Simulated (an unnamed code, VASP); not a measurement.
# One calculation of As3F, two programs

```
As F
1.0
     4.01942    0.00000    0.00000
     0.00000    4.01942    0.00000
     0.00000    0.00000    4.01942
As F
3 1
Direct
  0.00000 0.50000 0.50000
  0.50000 0.00000 0.50000
  0.50000 0.50000 0.00000
  0.00000 0.00000 0.00000
```

Alike in both runs: functional r2SCAN; k mesh 8 × 8 × 8; no spin polarisation.

The unnamed code relaxed the structure, and its values are those at the end. VASP's run is a single point on that final structure, the one shown.

|  | VASP | unnamed code |
| --- | --- | --- |
| version | VASP 6.6.1 | unnamed code |
| potentials or method | VASP PAW PBE potentials, release 64 (As, F) | PAW plane waves |
| plane-wave cutoff (eV) | 520 | 500 |
| occupations | fermi-dirac, width 0.1 eV | fermi-dirac |
| valence electrons in the cell | 22 | 52 |

|  | VASP | unnamed code | unnamed code less VASP |
| --- | --- | --- | --- |
| pressure (GPa) | -0.2 | 0.0 | +0.23 |

The two sets of potentials don't hold the same shells in valence.

Caveats: the PAW data sets were made with another functional, which shifts forces and pressure a little (VASP).

Run times:

|  | unnamed code | VASP |
| --- | --- | --- |
| wall time | 33 s | not given |
| run on | 2 threads | 1 core |
| processor | Arm Neoverse V2 | AMD EPYC 9R45 (Zen 5) |
| launch command | `dft run input.yaml --threads 2 --pin off --max-ram 3584MiB --backend cpu --events-out ev --progress --plain --runs-dir out` | `mpirun -np 1 vasp_std > vasp.out` |

Each run was timed once on a shared host, so it is rough. The unnamed code's time covers its whole relaxation, of 5 steps. The unnamed code was a development build. These times show the scale of the cost.
